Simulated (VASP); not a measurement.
The system is ZrCu2.

```
CELL_PARAMETERS angstrom
3.72909 0.00000 0.00000
0.00000 3.72909 0.00000
0.00000 0.00000 3.67200
ATOMIC_POSITIONS crystal
Zr 0.00000 0.00000 0.00000
Cu 0.50000 0.50000 0.00000
Cu 0.00000 0.00000 0.50000
```

The cell was built by a generator and needn't be a form met in nature.

```yaml
Program: VASP 6.6.1
Task: relaxation of cell and atoms
Functional: LDA
Potentials_or_basis: VASP PAW LDA potentials, release 64 (Zr_sv, Cu)
Cutoff: 600 eV
k_mesh: 7 × 7 × 7
Occupations: methfessel-paxton, width 0.1 eV
Spin: no spin polarisation
```

At the start: pressure 54.9 GPa; volume 17.02 Å³/atom.

**Question.** Where does the relaxation end?

**Answer.** Over 9 steps the energy falls by 2108.9 meV/atom and the volume is 21.36 Å³/atom (+25.5 %); space group P4/mmm (No. 123, to 0.05 Å).

Step by step:
```csv
step,energy change (eV),largest force (eV/Å),pressure (GPa),volume (Å³)
1,0.0000,0.0000,54.93,51.06
2,-3.3246,0.0000,-19.40,92.98
3,-6.1895,0.0000,-5.86,71.51
4,-6.2166,0.0000,-5.00,70.60
5,-6.2390,0.0000,-3.75,68.90
6,-6.3267,0.0000,-0.25,64.46
7,-6.3268,0.0000,-0.15,64.26
8,-6.3267,0.0000,-0.04,64.16
9,-6.3267,0.0000,0.08,64.08
```

Final structure:
```
Zr Cu
1.0
     3.57440    0.00000    0.00000
     0.00000    3.57440    0.00000
     0.00000    0.00000    5.01540
Zr Cu
1 2
Direct
  0.00000 0.00000 0.00000
  0.50000 0.50000 0.00000
  0.00000 0.00000 0.50000
```

Caveat: the volume moved by over 15 % at a fixed basis, so the end points are rough.

Cost: the LDA cell relaxation behind this (3 atoms in its input) needed 2.6 min of wall time on one MPI rank of Intel Xeon 6975P-C (Granite Rapids). Command: `mpirun -np 1 vasp_std > vasp.out`. The host was shared with other jobs.
